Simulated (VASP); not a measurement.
OSZICAR of a VASP run on CdF₂ (fluorite):

OSZICAR:
```
       N       E                     dE             d eps       ncg     rms          rms(c)
DAV:   1     0.170901114472E+03    0.17090E+03   -0.15971E+04   696   0.158E+03
DAV:   2    -0.445694508285E+02   -0.21547E+03   -0.20904E+03   787   0.396E+02
DAV:   3    -0.539878158261E+02   -0.94184E+01   -0.93924E+01   752   0.932E+01
DAV:   4    -0.540366896758E+02   -0.48874E-01   -0.48862E-01   767   0.660E+00
DAV:   5    -0.540368171757E+02   -0.12750E-03   -0.12750E-03   712   0.326E-01    0.866E+00
DAV:   6    -0.452605880051E+02    0.87762E+01   -0.70501E+00   681   0.546E+01    0.110E+01
DAV:   7    -0.445289354847E+02    0.73165E+00   -0.25843E+00   681   0.182E+01    0.448E+00
DAV:   8    -0.448211915830E+02   -0.29226E+00   -0.55862E-01   680   0.910E+00    0.362E+00
DAV:   9    -0.444253102294E+02    0.39588E+00   -0.52679E-01   680   0.874E+00    0.163E+00
DAV:  10    -0.446756501676E+02   -0.25034E+00   -0.38211E-01   682   0.696E+00    0.372E-01
DAV:  11    -0.446728544471E+02    0.27957E-02   -0.13862E-02   682   0.148E+00    0.308E-01
DAV:  12    -0.447066569597E+02   -0.33803E-01   -0.70367E-03   682   0.964E-01    0.137E-01
DAV:  13    -0.447091643106E+02   -0.25074E-02   -0.18221E-03   683   0.571E-01    0.538E-02
DAV:  14    -0.447096886701E+02   -0.52436E-03   -0.62911E-04   682   0.341E-01    0.309E-02
DAV:  15    -0.447098706337E+02   -0.18196E-03   -0.10279E-04   699   0.150E-01    0.149E-02
DAV:  16    -0.447098932267E+02   -0.22593E-04   -0.10965E-05   709   0.384E-02    0.527E-03
DAV:  17    -0.447098932138E+02    0.12943E-07   -0.11039E-05   684   0.385E-02    0.411E-03
DAV:  18    -0.447098989828E+02   -0.57690E-05   -0.39094E-06   683   0.240E-02    0.973E-04
DAV:  19    -0.447098981230E+02    0.85977E-06   -0.39033E-07   519   0.856E-03
   1 F= -.44709898E+02 E0= -.44709898E+02  d E =-.447099E+02
```

**Question.** Which electronic solver shows in the log?

**Answer.** It is blocked Davidson (ALGO = Normal, or the opening steps of other solvers). The INCAR had ALGO = Normal.

**Question.** Can the final energy be trusted as converged?

**Answer.** The run converged. It stopped with EDIFF = 1E-6, NELM = 100, NSW = 60 and EDIFFG = -0.02 after 1 ionic step (SCAN meta-GGA, plane waves, VASP's PBE PAW potentials (set 64)).

The compound is CdF2 in the fluorite structure. The cell and the ions were free to relax (ISIF = 3), but the starting cell (a = 5.39 Å) already met the stopping criterion, so it was left unchanged.
